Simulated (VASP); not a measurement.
Consider the following.

```xyz
6
Lattice="1.7377 -3.0098 0.0000 1.7377 3.0098 0.0000 0.0000 0.0000 13.7435" Properties=species:S:1:pos:R:3 pbc="T T T"
Te     1.7377     1.0033    12.1062
Te     1.7377    -1.0033     5.2345
Te     1.7377    -1.0033     1.6373
Te     1.7377     1.0033     8.5090
Mo     1.7377     1.0033     3.4359
Mo     1.7377    -1.0033    10.3076
```

These are LDA (Ceperley-Alder, Perdew-Zunger), VASP's LDA PAW potentials (set 64) (plane waves; VASP) values and carry that method's errors. Settings: 500 eV cut-off, 7×7×2 Γ-centred mesh, Gaussian smearing of 0.050 eV, potentials Te Mo_sv.

Energy and stress use the plane-wave basis of the starting cell.

Problem. The ions, cell shape and volume at an external pressure of 5.0 GPa are relaxed. Give the cell that the relaxation ends in.

Solution. 
```xyz
6
Lattice="1.7043 -2.9519 0.0000 1.7043 2.9519 0.0000 0.0000 0.0000 13.1659" Properties=species:S:1:pos:R:3 pbc="T T T"
Te     1.7043     0.9840    11.6831
Te     1.7043    -0.9840     5.1001
Te     1.7043    -0.9840     1.4828
Te     1.7043     0.9840     8.0657
Mo     1.7043     0.9840     3.2915
Mo     1.7043    -0.9840     9.8744
```
Space group P6_3/mmc (194), at a tolerance of 0.03 Å.

Problem. How do energy and volume change from the first to the last step?

Solution. The energy (σ→0) changes by +26.4 meV/atom and the volume by -7.8 %, in 11 ionic steps.

The compound is MoTe2 in the 2H layered structure. This run relaxes it under an external pressure of 5 GPa. Symmetry was kept, so distortions that lower it aren't found.
